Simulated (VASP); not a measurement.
Output of a VASP run:

File OSZICAR:
```
       N       E                     dE             d eps       ncg     rms          rms(c)
DAV:   1     0.932545288613E+02    0.93255E+02   -0.70906E+03  2632   0.967E+02
DAV:   2    -0.124818020796E+00   -0.93379E+02   -0.89118E+02  2890   0.245E+02
DAV:   3    -0.371273904886E+01   -0.35879E+01   -0.35756E+01  3165   0.501E+01
DAV:   4    -0.374781479998E+01   -0.35076E-01   -0.35070E-01  3648   0.453E+00
DAV:   5    -0.374792499836E+01   -0.11020E-03   -0.11020E-03  3155   0.223E-01    0.841E+00
DAV:   6    -0.353843750629E+01    0.20949E+00   -0.51006E-01  2980   0.107E+01    0.654E+00
DAV:   7    -0.353059120320E+01    0.78463E-02   -0.12195E-01  3000   0.280E+00    0.229E+00
DAV:   8    -0.352957747183E+01    0.10137E-02   -0.13423E-02  2695   0.158E+00    0.647E-01
DAV:   9    -0.352960887838E+01   -0.31407E-04   -0.88782E-04  3005   0.379E-01    0.164E-01
DAV:  10    -0.352963737316E+01   -0.28495E-04   -0.99784E-05  3011   0.982E-02    0.562E-02
DAV:  11    -0.352965392048E+01   -0.16547E-04   -0.48178E-05  2745   0.655E-02    0.486E-02
DAV:  12    -0.352965131414E+01    0.26063E-05   -0.61980E-06  3060   0.283E-02    0.228E-02
DAV:  13    -0.352965104783E+01    0.26632E-06   -0.82974E-07  1915   0.563E-03
   1 F= -.35296510E+01 E0= -.35295743E+01  d E =-.153529E-03
```

**OUTCAR**
```
------------------------ aborting loop because EDIFF is reached ----------------------------------------
  FORCE on cell =-STRESS in cart. coord.  units (eV):
  Direction    XX          YY          ZZ          XY          YZ          ZX
  --------------------------------------------------------------------------------------
  Total        2.1233196      2.1267966      2.0147431      0.0000000     -0.3843110      0.0000000
  in kB       51.5763021     51.6607613     48.9389341      0.0000000     -9.3350713      0.0000000
  external PRESSURE =      50.7253325 kB  Pullay stress =       0.0000000 kB
  volume of cell :       65.96
      direct lattice vectors                 reciprocal lattice vectors
     0.000000000  3.188876000  3.264203000    -0.157811645  0.156795059  0.153176748
     3.168334000  0.000000000  3.264203000     0.157811645 -0.156795059  0.153176748
     3.168334000  3.188876000  0.000000000     0.157811645  0.156795059 -0.153176748
 POSITION                                       TOTAL-FORCE (eV/Angst)
 -----------------------------------------------------------------------------------
      0.00000      0.00000      0.00000         0.231132     -0.000000     -0.000000
      1.63734      1.59444      1.63210        -0.231132      0.000000      0.000000
 -----------------------------------------------------------------------------------
    total drift:                                0.000002      0.000000     -0.000000
  FREE ENERGIE OF THE ION-ELECTRON SYSTEM (eV)
  ---------------------------------------------------
  free  energy   TOTEN  =        -3.5296510478 eV

  energy  without entropy=       -3.5294975185  energy(sigma->0) =       -3.52957428
```
(Selected blocks of OUTCAR.)

POSCAR:
```
HgTe
1
    0.0000000000     3.1888760000     3.2642030000
    3.1683340000     0.0000000000     3.2642030000
    3.1683340000     3.1888760000     0.0000000000
Hg Te
1 1
Direct
  0.0000000000   0.0000000000   0.0000000000
  0.2416090000   0.2583910000   0.2583910000
```

Problem. Write an INCAR and KPOINTS that could have produced this output.

Solution. One answer among several that fit: the input of the run itself, PBE GGA, plane waves, VASP's PBE PAW potentials (set 64).

### KPOINTS
```
Automatic
0
Gamma
7 7 7
```

### INCAR
```
SYSTEM = HgTe
PREC = Accurate; ENCUT = 400; LREAL = .False.
LASPH = .True.
EDIFF = 1E-6; NELM = 100; ALGO = Normal
LMAXMIX = 6
ISMEAR = 0; SIGMA = 0.05
GGA = PE
ISIF = 2
LWAVE = .False.; LCHARG = .False.
```

POTCAR, in this order: Hg Te (PBE.64 set). Program: vasp_std.

The compound is HgTe in the zinc blende structure. The cell was not relaxed at this level, atoms are displaced from their ideal sites.
